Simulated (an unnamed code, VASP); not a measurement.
## NbTeS (2H-NbSTe bilayer, 2H (AA')): VASP beside the unnamed code

Wanted: the spread between two codes on one cell, functional and k mesh. The structure shown is the end of the unnamed-code relaxation below.

Program: the unnamed code. Level of theory: plane waves, with VASP 6.6.1 beside it; LDA. Results are calculated unless marked as measured.

### Step 1. Starting point

The cell holds 6 atoms: 2 Te, 2 Nb and 2 S. Cell: a = 3.447 Å, b = 3.447 Å, c = 51.008 Å, α = 90.0°, β = 90.0°, γ = 120.0°. Vacuum lies along c.

### Step 2. The unnamed code: relaxation, LDA

The unnamed code runs on its default PAW (the set named soft_2) files.

This run makes the geometry at which the two programs are then compared.

Input file input.yaml:

```yaml
crystal:
  lattice:
    - [3.620432, 0.0, 0.0]
    - [-1.810216, 3.1353860847, 0.0]
    - [0.0, 0.0, 51.0079885239]
  atoms:
    - { symbol: Te, position: [0.3333333333, 0.6666666667, 0.401897832] }
    - { symbol: Nb, position: [0.0, 0.0, 0.4406250738], spin: 1.0 }
    - { symbol: S, position: [0.3333333333, 0.6666666667, 0.4691224836] }
    - { symbol: Te, position: [0.0, 0.0, 0.5308775164] }
    - { symbol: Nb, position: [0.3333333333, 0.6666666667, 0.5696047582], spin: 1.0 }
    - { symbol: S, position: [0.0, 0.0, 0.598102168] }
  periodic: [true, true, false]
magnetization:
  spin_polarized: true
kpoints:
  mp_grid: { grid: [12, 12, 1] }
hamiltonian:
  xc: lda
scf:
  occupations: { method: fermi_dirac, width: 0.05 }
  convergence: { dr2_threshold: 1.0e-09 }
relax:
  f_tol: 0.004
  max_steps: 90
  cell: {}
output:
  write_potential: true
  write_density: true
  volumetric_format: npy
```

Launch:

```console
dft run input.yaml --threads 4 --pin off --max-ram 6144MiB --backend cpu --events-out ev --progress --plain --runs-dir out
```

Numbers of over 12 decimals in the logs are rounded to 6 here.

Output:

```text
Warning: relax.cell: scf.convergence.dr2_threshold = 1e-9 eV is looser than the 1.4988024397e-10 eV advised for a relaxation that steers and ends on the stress (1e-10 eV for each atom of the cell: 6, times the square of relax.cell.stress_2d_tol = 0.05 N/m over 20.0 Å (the atoms' height at the walk's start and 5 Å past either face), 2.499e-2 GPa, over a crystal's default 0.05). What an SCF threshold leaves in a stress goes as its square root, and in the free energy as the threshold itself, and one threshold admits the most on a small cell: [figures from the program's tests cut] Set scf.convergence.dr2_threshold to 1.4988024397e-10 eV or tighter. [rest of the remark cut]
Engine: dft, x86_64-unknown-linux-gnu
Pseudopotentials: kind: paw
Pseudopotential: Te, paw, valence charge 16, recommended cutoff 420 eV (normal), Te.paw
Pseudopotential: Nb, paw, valence charge 13, recommended cutoff 420 eV (normal), Nb.paw
Pseudopotential: S, paw, valence charge 6, recommended cutoff 420 eV (normal), S.paw
Functional definition: SPW92
  exchange = slater_x
  correlation = pw_c
Crystal: 6 atoms, lattice volume = 579.015 Å³
Basis set: ecut = 420 eV, 11151 PW (Γ)
Bands: 44, of which v1, the nominal top of the filled ones, is band 35 counted from 1 (34 counted from 0)
Symmetry: 6 space group operations
Space group: P3m1 (ITA 156), of the structure as read, at distance tolerance 8.3e-5 Å
Magnetic group: BNS 156.49 (UNI 1279), of the structure as read, at distance tolerance 8.3e-5 Å
k-points: 19 of 144 (time reversal used)
Non-local potential: Te, projectors of the file, l = 0: 2, l = 1: 2, l = 2: 2, l = 3: 2
Non-local potential: Nb, projectors of the file, l = 0: 3, l = 1: 2, l = 2: 2, l = 3: 1
Non-local potential: S, projectors of the file, l = 0: 2, l = 1: 2, l = 2: 2
PAW form: soft (Blöchl's): semilocal exchange-correlation on the pseudo side does not see the compensation charge
PAW frozen core: Te, regenerated for the run's functional, and the local potential with it (the file was generated under x = pbe(κ = 0.804, μ = 0.219515), c = pbe(β = 0.066725))
PAW frozen core: Nb, regenerated for the run's functional, and the local potential with it (the file was generated under x = pbe(κ = 0.804, μ = 0.219515), c = pbe(β = 0.066725))
PAW frozen core: S, regenerated for the run's functional, and the local potential with it (the file was generated under x = pbe(κ = 0.804, μ = 0.219515), c = pbe(β = 0.066725))
PAW one-centre angular grid: Te, 590 points (default); XC on 64 Gauss nodes
PAW one-centre angular grid: Nb, 590 points (default); XC on 64 Gauss nodes
PAW one-centre angular grid: S, 110 points (default); XC on 64 Gauss nodes
Initial density: superposition of atomic densities (neutral atoms: chi_scale 0, normalization atom)
Starting moments: Σ|m| = 2 μB on 2 of 6 sites
Initial wavefunctions: pseudopotential atomic-orbital guess
Functional: x = slater, c = lda
SCF iter   1: F=—  HF=-24283.492762 eV  |F-HF|=—  |Δ(HF+E_count)|=         —  Δρ=1.54e-2 (↑1.54e-2 ↓1.22e-2)  dr2=7.70e0  dr2_m=5.05e-2  M=1.457 μB ∫|m|=1.647 μB  β_m=0.30  ethr=3.10e-3  ⟨swp⟩=17.9  Hψ=11518  notcnv=0
Mixer restart at iter 1: flushing history
preconditioner: auto → LDOS  [metal: Δε(μ)=0.017 eV  Ē_g=7.457 eV  σ=0.050 eV  W_gap=0.08  n_scr=30 (ndim 8)  ℏωp=9.0 eV  f_vac=0.724  D(μ)=3.09/eV (n_scr^D=14)]
spin=Collinear: LDOS preconditioning applied to the charge; magnetization (m = ρ↑ − ρ↓) channel mixes plain (no charge-response kernel on spin).
SCF iter   2: F=—  HF=-24282.609761 eV  |F-HF|=—  |Δ(HF+E_count)|=   8.83e-1  Δρ=9.34e-3 (↑9.34e-3 ↓7.47e-3)  dr2=2.46e0  dr2_m=2.40e-2  M=1.421 μB ∫|m|=1.586 μB  β_m=0.47  ethr=3.10e-3  ⟨swp⟩=3.6  Hψ=3281  notcnv=0  defer=119
SCF iter   3: F=—  HF=-24282.502809 eV  |F-HF|=—  |Δ(HF+E_count)|=   1.07e-1  Δρ=2.70e-3 (↑2.59e-3 ↓2.70e-3)  dr2=8.62e-2  dr2_m=4.20e-3  M=1.301 μB ∫|m|=1.419 μB  β_m=0.59  ethr=3.10e-3  ⟨swp⟩=3.2  Hψ=3111  notcnv=0  defer=119
SCF iter   4: F=—  HF=-24282.537530 eV  |F-HF|=—  |Δ(HF+E_count)|=         —  Δρ=2.39e-3 (↑2.39e-3 ↓1.88e-3)  dr2=2.00e-2  dr2_m=2.12e-2  M=0.920 μB ∫|m|=0.961 μB  β_m=0.59  ethr=1.23e-4  ⟨swp⟩=3.3  Hψ=3786  notcnv=0  defer=121
SCF iter   5: F=—  HF=-24282.536905 eV  |F-HF|=—  |Δ(HF+E_count)|=   6.25e-4  Δρ=1.31e-3 (↑1.31e-3 ↓1.24e-3)  dr2=1.71e-3  dr2_m=8.46e-3  M=0.796 μB ∫|m|=0.823 μB  β_m=0.79  ethr=2.86e-5  ⟨swp⟩=2.8  Hψ=2893  notcnv=0  defer=121
[...]
SCF iter   5: F=-24283.181181 eV  HF=-24283.181181 eV  |F-HF|=5.31e-10  |Δ(HF+E_count)|=   1.70e-9  Δρ=8.99e-8 (↑8.99e-8 ↓8.91e-8)  dr2=8.46e-10  dr2_m=8.21e-13  M=-0.000 μB ∫|m|=0.000 μB  ethr=1.43e-12  ⟨swp⟩=12.7  Hψ=13600  notcnv=0
the starting moments were not kept: the SCF closed with an absolute magnetisation of 1.8e-5 μB, where they sum to 2 μB in size (2 sites). That is at most 0.1 of that sum. Measured as dr2_m measures the in/out step, that magnetisation stands 3.6e-11 eV from none, at or under the dr2_threshold of 1.0e-9 eV: it is no larger than a step whose dr2_m would equal this threshold.
SCF 8 converged in 5 iterations: F = -24283.181181 eV  dr2 = 8.46e-10
relax step   8: F+E_penalty+E_count = -24283.18118094 eV  Δ(F+E_penalty+E_count) = +1.814e-3 eV  max|allowed force component| = 2.003e-3 eV/Å  Δτ_max = 0.0000 Å  P = -0.006 N/m  Ω = 524.929 Å³  fix = [c, alpha, beta]  reactions: c -0.000 N/m  stress off target by 5.51e-3 N/m on what of the cell is left free  SCF on the basis re-selected at this cell (its energy is not comparable with the rows above)  (5 SCF iters)
basis re-selected at this cell: Δ(F+E_penalty+E_count) = +1.814e-3 eV, ΔP = -0.008 N/m vs the last step (what re-selecting the basis moved, of the pressure what is left beyond the Pulay correction that the steps carried, after the strain that the cell walked since its last selection, with what the two solves' SCF thresholds leave and, on support functions, any second-order correction that the steps lacked; it is no measure of the basis error at this ecutwfc). The dense FFT grid was sized anew with the basis: this SCF ran on 24×24×360 points, the steps before it on 25×25×360, so part of this shift can come from that change (see relax.cell in the input reference). [rest of the remark cut]
WARN: The output density's exchange-correlation potential varies sharply where the density is thin. Do not read a vacuum level from v_tot or v_xc, or from such a field of the output density. On a cell that repeats whose density bears no net charge and no dipole along the vacuum's axis use v_es (v_loc + v_h of the components); under efield.dipole_correction with no amplitude use v_es + v_field, which holds any externa [...]
SCF converged after 5 iterations
Magnetization: -0.0000 μB (35.0000 up, 35.0000 down)
Absolute magnetization: 0.0000 μB (∫|ρ↑−ρ↓|, with the PAW one-centre terms)
Spin contamination: 0.0000 ħ² per cell (⟨S²⟩ above its minimum at these occupations)
Per-site moments (μB) at R_I (Å): [(-6.979606544594262e-8, 1.145564), (-6.091277053900111e-7, 1.006660), (-9.706649315809933e-8, 1.006660), (-9.655749235154125e-7, 1.150233), (-7.1965936186256585e-6, 1.001643), (-1.605383893668485e-6, 1.001643)]
Free energy (F): -24283.181181 eV
Harris-Foulkes:  -24283.181181 eV  (|F-HF|=5.31e-10)
Internal energy: -24283.115186 eV  (E = F + TS)
E sigma→0 (E₀):  -24283.148184 eV
Entropy (-TS):   -0.065995 eV (-10.999 meV/atom)
Fermi energy:    -5.447205 eV
--- Per-component energies (eV) ---
  E_band       = -1861.175342
  E_kinetic    = 1372.960424
  E_local      = -381176.118405  (includes V_loc(G=0)·N_el)
  E_nonlocal   = -302.110795
  E_hartree    = 190027.955558
  E_xc         = -791.471949
  E_vxc        = -813.593584  (∫ρ·V_xc dr)
  E_paw        = -16088.346722  (= ΣΔE_a)
  E_vpaw       = -998.228658  (= ΣTr[D̂ρ^β])
  E_aug_tail   = -0.000364  (compensation charges beyond the density's cutoff)
  E_ewald      = 182671.501961
  E_core_change = 2.515106  (= ΣΔE_core)
  E_smearing   = -0.065995  (= −TS)
  E_closure    = 0.000000  (closes the sum)
  Σ components = -24283.181181   (vs F -24283.181181, Δ=0.00e0)
--- Forces (eV/Å), atoms counted from 1 ---
  atom   1  Te     0.00000000    -0.00000000    -0.00021892
  atom   2  Nb     0.00000000    -0.00000000     0.00221352
  atom   3  S      0.00000000    -0.00000000     0.00038735
  atom   4  Te     0.00000000     0.00000000    -0.00041808
  atom   5  Nb     0.00000000     0.00000000    -0.00071466
  atom   6  S      0.00000000     0.00000000     0.00001149
  max |Σ_I F_I| component: 1.26e-3 eV/Å
--- 2D stress c σ (N/m, compression-positive) ---
       -0.005514      -0.000000      -0.000000
       -0.000000      -0.005514      -0.000000
       -0.000000      -0.000000      -0.000000
  P = ½ c Tr σ = -0.0055 N/m
--- Band table (eV; the first three rows and the last of 38) ---
  k-point 0 ↑: bands = [... 31 lower, -5.8541, -5.8159, -5.8159, -4.6145, -4.2545, -2.5131, -2.5131, -2.4163, ... 5 higher]
  k-point 1 ↑: bands = [... 31 lower, -5.9877, -5.9406, -5.9016, -4.6773, -4.4652, -2.5769, -2.5470, -2.4346, ... 5 higher]
  k-point 2 ↑: bands = [... 31 lower, -6.3750, -6.0837, -6.0510, -5.0139, -4.9602, -3.1812, -3.0443, -2.5996, ... 5 higher]
  k-point 18 ↓: bands = [... 31 lower, -8.2184, -7.0609, -6.9443, -5.2929, -5.1964, -3.7651, -3.7224, -2.7577, ... 5 higher]
  the weakly bound empty levels are not read free of the cell's end (no_gap_told)
--- Relaxed structure (7 steps of the walk, 7 accepted, 1 SCFs on fresh bases) ---
  F+E_penalty+E_count = -24283.18118094 eV   max|allowed force component| = 2.003e-3 eV/Å   (the final SCF, on the basis selected at the relaxed cell)
  cell:  # Å, volume = 524.9290 Å³
    - [3.447195, 0, 0]
    - [-1.723598, 2.985358, 0]
    - [0, 0, 51.0079885239]
  atoms:
    - { symbol: Te, position: [0.333333, 0.666667, 0.404346] }
    - { symbol: Nb, position: [3.0571435374830634e-18, -2.775557561562893e-17, 0.442318] }
    - { symbol: S, position: [0.333333, 0.666667, 0.470004] }
    - { symbol: Te, position: [-1.7589722028605193e-18, -2.7755575615628886e-17, 0.529904] }
    - { symbol: Nb, position: [0.333333, 0.666667, 0.568193] }
    - { symbol: S, position: [-4.7627832139327046e-18, -2.7755575615628886e-17, 0.595465] }
```

Elapsed: 3.1 min, on 4 threads of Intel Xeon Platinum 8488C (Sapphire Rapids), shared host; peak memory 1.5 GiB.

In the SCF lines HF is the Harris–Foulkes energy and dr2 the Hartree energy of the density residual, in eV; the loop may stop once dr2 is under the threshold and the program's other checks hold. Hψ counts applications of the Hamiltonian.

(Part 1 of 2 ends here.)

[Lines on the potential files, build, host, timing and source positions are cut from VASP's logs without a mark.]

[Logs are printed without paths, hosts, clocks, repeated set-up lines and the standing remarks that a program may print on its own settings, such as how far it seeks lower states.]

[Hosts, paths, dates, database ids (printed as entryN), source tags and the programs' standing remarks are cut or masked in the printed files.]

[VASP runs that did not converge can be left out without a line of their own.]
